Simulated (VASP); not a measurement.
Calculation: PBEsol GGA, VASP's PBE PAW potentials (set 64) (plane waves; VASP).

Input for VASP

**POSCAR**
```
Si
1.0
  5.3031672766   0.0000000000   0.0000000000
  0.0000000000   3.7766934319   0.0000000000
  0.0000000000   0.0000000000   3.9154291090
Si
4
Cartesian
  0.0000000000   0.0000000000   0.0000000000
  1.3257918191   0.0000000000   1.9577145545
  2.6515836383   1.8883467160   1.9577145545
  3.9773754574   1.8883467160   0.0000000000
```

KPOINTS:
```
Automatic mesh
0
Gamma
4 6 6
0 0 0
```

INCAR:
```
SYSTEM = Si
PREC = Accurate
ENCUT = 500
EDIFF = 1E-6
NELM = 100
ALGO = Normal
LREAL = .FALSE.
LASPH = .TRUE.
ISMEAR = 0
SIGMA = 0.05
GGA = PS
LWAVE = .FALSE.
LCHARG = .FALSE.
IBRION = 2
ISIF = 3
NSW = 30
EDIFFG = -0.01
LATTICE_CONSTRAINTS = .FALSE. .FALSE. .TRUE.
```

POTCAR, in this order: Si (PBE.64 set). Program: vasp_std.

What VASP printed:

File OSZICAR:
```
       N       E                     dE             d eps       ncg     rms          rms(c)
DAV:   1     0.289686676826E+02    0.28969E+02   -0.59608E+03  1152   0.103E+03
DAV:   2    -0.210914174111E+02   -0.50060E+02   -0.46265E+02  1580   0.142E+02
DAV:   3    -0.233615483871E+02   -0.22701E+01   -0.22301E+01  1476   0.281E+01
DAV:   4    -0.233953638199E+02   -0.33815E-01   -0.33738E-01  1412   0.431E+00
DAV:   5    -0.233960763191E+02   -0.71250E-03   -0.71189E-03  1456   0.554E-01    0.724E+00
DAV:   6    -0.230604035372E+02    0.33567E+00   -0.16720E-01  1332   0.229E+00    0.436E+00
DAV:   7    -0.229117612025E+02    0.14864E+00   -0.31507E-01  1332   0.319E+00    0.284E-01
DAV:   8    -0.229125936733E+02   -0.83247E-03   -0.18713E-02  1316   0.947E-01    0.113E-01
DAV:   9    -0.229126789934E+02   -0.85320E-04   -0.66067E-04  1412   0.180E-01    0.864E-02
DAV:  10    -0.229127254431E+02   -0.46450E-04   -0.92648E-05  1320   0.638E-02    0.172E-02
DAV:  11    -0.229127250879E+02    0.35514E-06   -0.87007E-06  1444   0.195E-02
   1 F= -.22912725E+02 E0= -.22912666E+02  d E =-.229127E+02
       N       E                     dE             d eps       ncg     rms          rms(c)
DAV:   1    -0.229217342094E+02   -0.90088E-02   -0.88777E-01  1320   0.602E+00    0.575E-01
DAV:   2    -0.229206938797E+02    0.10403E-02   -0.50900E-02  1324   0.163E+00    0.270E-01
DAV:   3    -0.229175897368E+02    0.31041E-02   -0.52226E-03  1312   0.513E-01    0.653E-02
DAV:   4    -0.229175866324E+02    0.31044E-05   -0.10480E-03  1380   0.201E-01    0.455E-02
DAV:   5    -0.229175785920E+02    0.80404E-05   -0.22175E-05  1352   0.362E-02    0.209E-02
DAV:   6    -0.229175782744E+02    0.31768E-06   -0.55946E-06  1308   0.149E-02
   2 F= -.22917578E+02 E0= -.22917387E+02  d E =-.485319E-02
       N       E                     dE             d eps       ncg     rms          rms(c)
DAV:   1    -0.229260879968E+02   -0.85094E-02   -0.16941E-01  1292   0.262E+00    0.246E-01
DAV:   2    -0.229258845911E+02    0.20341E-03   -0.94430E-03  1312   0.711E-01    0.123E-01
DAV:   3    -0.229252371007E+02    0.64749E-03   -0.10124E-03  1316   0.227E-01    0.306E-02
DAV:   4    -0.229252253952E+02    0.11705E-04   -0.25268E-04  1364   0.971E-02    0.187E-02
DAV:   5    -0.229252223447E+02    0.30505E-05   -0.79443E-06  1272   0.213E-02    0.708E-03
DAV:   6    -0.229252216818E+02    0.66293E-06   -0.66582E-07   696   0.559E-03
   3 F= -.22925222E+02 E0= -.22925138E+02  d E =-.124966E-01
       N       E                     dE             d eps       ncg     rms          rms(c)
DAV:   1    -0.229255733543E+02   -0.35101E-03   -0.31092E-03  1252   0.357E-01    0.471E-02
DAV:   2    -0.229255016252E+02    0.71729E-04   -0.13566E-04  1340   0.794E-02    0.267E-02
DAV:   3    -0.229254741307E+02    0.27494E-04   -0.72771E-05  1304   0.520E-02    0.610E-03
DAV:   4    -0.229254739341E+02    0.19663E-06   -0.72077E-06  1216   0.190E-02
   4 F= -.22925474E+02 E0= -.22925344E+02  d E =-.252252E-03
       N       E                     dE             d eps       ncg     rms          rms(c)
DAV:   1    -0.229255173530E+02   -0.43222E-04   -0.61211E-04  1260   0.159E-01    0.201E-02
DAV:   2    -0.229255036289E+02    0.13724E-04   -0.26089E-05  1348   0.347E-02    0.112E-02
DAV:   3    -0.229254980450E+02    0.55839E-05   -0.12928E-05  1304   0.219E-02    0.286E-03
DAV:   4    -0.229254978352E+02    0.20982E-06   -0.11438E-06   676   0.796E-03
   5 F= -.22925498E+02 E0= -.22925344E+02  d E =-.276153E-03
```

### OUTCAR
```
------------------------ aborting loop because EDIFF is reached ----------------------------------------
  FORCE on cell =-STRESS in cart. coord.  units (eV):
  Direction    XX          YY          ZZ          XY          YZ          ZX
  --------------------------------------------------------------------------------------
  Total        1.9118453      2.2217655     -0.0088893      0.0000000      0.0000000      0.0000000
  in kB       39.2473063     45.6095006     -0.1824840      0.0000000      0.0000000      0.0000000
  external PRESSURE =      28.2247743 kB  Pullay stress =       0.0000000 kB
  volume of cell :       78.05
      direct lattice vectors                 reciprocal lattice vectors
     5.303167277  0.000000000  0.000000000     0.188566558  0.000000000  0.000000000
     0.000000000  3.776693432  0.000000000     0.000000000  0.264781883  0.000000000
     0.000000000  0.000000000  3.896784787     0.000000000  0.000000000  0.256621819
 POSITION                                       TOTAL-FORCE (eV/Angst)
 -----------------------------------------------------------------------------------
      0.01276      0.00000      0.00000         0.002615     -0.000000      0.000000
      1.31303      0.00000      1.94839        -0.002615     -0.000000      0.000000
      2.66435      1.88835      1.94839         0.002615      0.000000      0.000000
      3.96461      1.88835      0.00000        -0.002615      0.000000      0.000000
 -----------------------------------------------------------------------------------
    total drift:                                0.000000      0.000000      0.000000
  FREE ENERGIE OF THE ION-ELECTRON SYSTEM (eV)
  ---------------------------------------------------
  free  energy   TOTEN  =       -22.9254978352 eV

  energy  without entropy=      -22.9251909316  energy(sigma->0) =      -22.92534438

 reached required accuracy - stopping structural energy minimisation
```
(Selected blocks of OUTCAR.)

**CONTCAR**
```
Si
   1.00000000000000
     5.3031672766000000    0.0000000000000000    0.0000000000000000
     0.0000000000000000    3.7766934319000001    0.0000000000000000
     0.0000000000000000    0.0000000000000000    3.8967847869539050
  Si
     4
Direct
     0.0024064679004778    0.0000000000000000    0.0000000000000000
     0.2475935320995222    0.0000000000000000    0.5000000000000000
     0.5024064679004778    0.5000000000000000    0.5000000000000000
     0.7475935320995222    0.5000000000000000    0.0000000000000000
```

The compound is Si in the diamond structure. This bulk cell, without vacuum, stands for a (110) film held at a nominal in-plane strain of -2 % along both axes. The in-plane lengths are in the ratio 1.404 instead of the √2 of cubic diamond, so against the cubic crystal the two strains aren't equal: the first axis is compressed more than the second. The 4 × 6 × 6 k-mesh is coarse for Si, so the cell lengths and stresses carry a mesh error. Symmetry was kept, so distortions that lower it aren't found.
